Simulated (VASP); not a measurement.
All values below come from PBE GGA, VASP's PBE PAW potentials (set 64) (plane waves; VASP).

A VASP calculation is set up with these files.

### INCAR
```
! general
SYSTEM  = Sb
PREC    = Accurate
ENCUT   = 480
LREAL   = .False.
LASPH   = .True.

! electronic loop
EDIFF   = 1E-7
NELM    = 100
ALGO    = Normal
LMAXMIX = 4

! smearing
ISMEAR  = 0
SIGMA   = 0.05

! functional
GGA     = PE

! ions
ISIF    = 2

! output
LWAVE   = .False.
LCHARG  = .False.
```

### KPOINTS
```
Automatic mesh
0
Gamma
8 8 8
0 0 0
```

**POSCAR**
```
Sb
4.5803510
  0.8779412836  -0.4787680043  -0.0004126932
  0.8779412836   0.4787680043  -0.0004126932
  0.6172244429   0.0000000000   0.7867869941
Sb
2
Cart
  0.5746826263   0.0000000000   0.1831013352
  1.8202567717  -0.0000000000   0.6028602725
```

POTCAR, in this order: Sb (PBE.64 set). Program: vasp_std.

Output

**OSZICAR**
```
       N       E                     dE             d eps       ncg     rms          rms(c)
DAV:   1     0.354796603458E+02    0.35480E+02   -0.35039E+03  2700   0.816E+02
DAV:   2    -0.679698108330E+01   -0.42277E+02   -0.41202E+02  3761   0.119E+02
DAV:   3    -0.824517145660E+01   -0.14482E+01   -0.14365E+01  3271   0.273E+01
DAV:   4    -0.825735772105E+01   -0.12186E-01   -0.12170E-01  3210   0.293E+00
DAV:   5    -0.825746721279E+01   -0.10949E-03   -0.10949E-03  3137   0.288E-01    0.266E+00
DAV:   6    -0.825971630918E+01   -0.22491E-02   -0.17461E-03  3011   0.395E-01    0.159E+00
DAV:   7    -0.826091237459E+01   -0.11961E-02   -0.49043E-03  2743   0.623E-01    0.936E-02
DAV:   8    -0.826105633182E+01   -0.14396E-03   -0.21153E-04  3218   0.116E-01    0.146E-02
DAV:   9    -0.826107276488E+01   -0.16433E-04   -0.18562E-05  2843   0.335E-02    0.442E-03
DAV:  10    -0.826107433118E+01   -0.15663E-05   -0.12551E-06  3226   0.821E-03    0.117E-03
DAV:  11    -0.826107456901E+01   -0.23783E-06   -0.26329E-07  2754   0.358E-03    0.315E-04
DAV:  12    -0.826107461075E+01   -0.41743E-07   -0.53879E-09  1406   0.587E-04
   1 F= -.82610746E+01 E0= -.82606324E+01  d E =-.884343E-03
```

File OUTCAR:
```
------------------------ aborting loop because EDIFF is reached ----------------------------------------
  FORCE on cell =-STRESS in cart. coord.  units (eV):
  Direction    XX          YY          ZZ          XY          YZ          ZX
  --------------------------------------------------------------------------------------
  Total       -0.5847767     -0.3549309     -0.3165298      0.0000000      0.0000000      0.0250098
  in kB      -14.7355555     -8.9437613     -7.9761088      0.0000000      0.0000000      0.6302109
  external PRESSURE =     -10.5518085 kB  Pullay stress =       0.0000000 kB
  volume of cell :       63.58
      direct lattice vectors                 reciprocal lattice vectors
     4.021279236 -2.192925507 -0.001890280     0.124292708 -0.228005921 -0.097506057
     4.021279236  2.192925507 -0.001890280     0.124292708  0.228005921 -0.097506057
     2.827104594  0.000000000  3.603760595     0.000130390  0.000000000  0.277385622
 POSITION                                       TOTAL-FORCE (eV/Angst)
 -----------------------------------------------------------------------------------
      2.63225      0.00000      0.83867        -0.365546      0.000000     -0.101063
      8.33741      0.00000      2.76131         0.365546      0.000000      0.101063
 -----------------------------------------------------------------------------------
    total drift:                                0.000000      0.000000      0.000000
  FREE ENERGIE OF THE ION-ELECTRON SYSTEM (eV)
  ---------------------------------------------------
  free  energy   TOTEN  =        -8.2610746108 eV

  energy  without entropy=       -8.2601902675  energy(sigma->0) =       -8.26063244
```
(Selected blocks of OUTCAR.)

The compound is Sb in the a7 structure. This cell was strained or had an atom moved on purpose.
